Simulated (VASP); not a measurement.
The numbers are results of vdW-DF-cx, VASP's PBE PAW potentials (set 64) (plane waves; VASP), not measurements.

A VASP calculation is set up with these files.

**INCAR**
```
AGGAC = 0.0
ALGO = Normal
EDIFF = 1E-6
EDIFFG = -0.02
ENCUT = 520
GGA = CX
IBRION = 2
ISIF = 3
ISMEAR = 0
LASPH = .TRUE.
LCHARG = .FALSE.
LMAXMIX = 4
LREAL = .FALSE.
LUSE_VDW = .TRUE.
LWAVE = .FALSE.
NELM = 100
NSW = 60
PREC = Accurate
SIGMA = 0.05
SYSTEM = CdF2
```

File KPOINTS:
```
Automatic mesh
0
Gamma
7 7 7
0 0 0
```

### POSCAR
```
CdF2
1
    0.0000000000     2.6950000000     2.6950000000
    2.6950000000     0.0000000000     2.6950000000
    2.6950000000     2.6950000000     0.0000000000
Cd F
1 2
Direct
  0.0000000000   0.0000000000   0.0000000000
  0.2500000000   0.2500000000   0.2500000000
  0.7500000000   0.7500000000   0.7500000000
```

POTCAR, in this order: Cd F (PBE.64 set). Program: vasp_std.

What will the output report for the number of irreducible k-points (NKPTS), largest plane-wave count, number of space-group operations, FFT grid (NGX, NGY, NGZ)?

```yaml
number of irreducible k-points (NKPTS): 20
largest_plane_wave_count: 1067
number_of_space_group_operations: 48
FFT grid (NGX, NGY, NGZ): 28 × 28 × 28
```

The compound is CdF2 in the fluorite structure. This run relaxes it. Symmetry was kept, so distortions that lower it aren't found.
